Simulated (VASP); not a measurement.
Given:

```yaml
crystal:
  lattice:
    - [-2.84100, 2.84100, 4.12208]
    - [2.84100, -2.84100, 4.12208]
    - [2.84100, 2.84100, -4.12208]
  atoms:
    - { symbol: Sr, position: [0.75000, 0.25000, 0.50000] }
    - { symbol: Sr, position: [0.25000, 0.75000, 0.50000] }
    - { symbol: Sn, position: [0.00000, 0.00000, 0.00000] }
    - { symbol: Sn, position: [0.50000, 0.50000, 0.00000] }
    - { symbol: O, position: [0.30271, 0.80271, 0.10541] }
    - { symbol: O, position: [0.69729, 0.19729, 0.89459] }
    - { symbol: O, position: [0.80271, 0.69729, 0.50000] }
    - { symbol: O, position: [0.19729, 0.30271, 0.50000] }
    - { symbol: O, position: [0.25000, 0.25000, 0.00000] }
    - { symbol: O, position: [0.75000, 0.75000, 0.00000] }
```

Computed with r2SCAN meta-GGA, VASP's PBE PAW potentials (set 64) (plane waves; VASP 6.6.1). Run with 520 eV cut-off, 6×6×6 Γ-centred mesh, tetrahedra with Blöchl corrections, potentials Sr_sv Sn_d O.

The path is coarsely sampled, so an indirect gap can come out somewhat too large. Unless said otherwise, spin-orbit coupling is left out, though it shifts the bands of the heavy elements here.

### Question
Predict the energy per atom (σ→0), band gap (over mesh and band path) with the smallest direct gap where there is one.

### Answer

```yaml
band gap (over mesh and band path): 2.52 eV
smallest direct gap (over mesh and band path): 2.53 eV
energy per atom (σ→0): -14.037 eV/atom
```

Total energies compare only between runs with the same potentials, cut-off and functional.

The structure comes from a computed database's SrSnO3 entry (I4/mcm); how it stands against other phases isn't given here. It was relaxed first.
